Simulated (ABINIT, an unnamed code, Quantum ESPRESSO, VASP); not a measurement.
BaS (Fm-3m, 2 atoms in the cell) computed with different codes at matched settings

Self-consistent single point.

```yaml
crystal:
  lattice:
    - [0.00000, 3.19500, 3.19500]
    - [3.19500, 0.00000, 3.19500]
    - [3.19500, 3.19500, 0.00000]
  atoms:
    - { symbol: Ba, position: [0.00000, 0.00000, 0.00000] }
    - { symbol: S, position: [0.50000, 0.50000, 0.50000] }
```

Shared settings, as the unnamed code writes them: kpoints.mp_grid.grid = 7 7 7; magnetization.spin_orbit = true; scf.occupations.method = fermi_dirac; scf.occupations.width = 0.0007 Ry. Potentials and cutoffs stand in the table.

| code | model | pressure (GPa) | gap on the mesh (eV) | cutoff |
|---|---|---|---|---|
| VASP | PBE, spin-orbit coupling, VASP's PBE PAW potentials (set 64) | – | 2.118 | 300 eV |
| ABINIT | PBE, spin-orbit coupling, norm-conserving pseudopotentials (PseudoDojo nc-fr-04 PBE standard) | 0.73 | 2.222 | 28 Ha |
| Quantum ESPRESSO | PBE, spin-orbit coupling, PSlibrary fully relativistic PAW (PBE) pseudopotentials | 1.04 | 2.159 | 45 Ry |
| unnamed code | PBE with spin-orbit coupling, default PAW files | 0.77 | 2.221 | default |

A dash marks a value that a program does not give, or that is left out as unsure.

Gaps are read on the mesh.

The spread over the programs that give each value: pressure within 0.31 GPa; gap on the mesh within 0.104 eV.

The unnamed code's pressure is given at a fixed set of plane waves, as the other plane-wave codes print theirs.

VASP's run is marked for a possible Pulay error in its stress at this cutoff; no cutoff test was made.

The starting cell has typed, rounded lattice constants, without a prior relaxation at this level.

Left out of this page: Elk and SIESTA (not drawn, or without a comparable value); FLEUR (failed or unconverged).

Keys are those of the unnamed code.
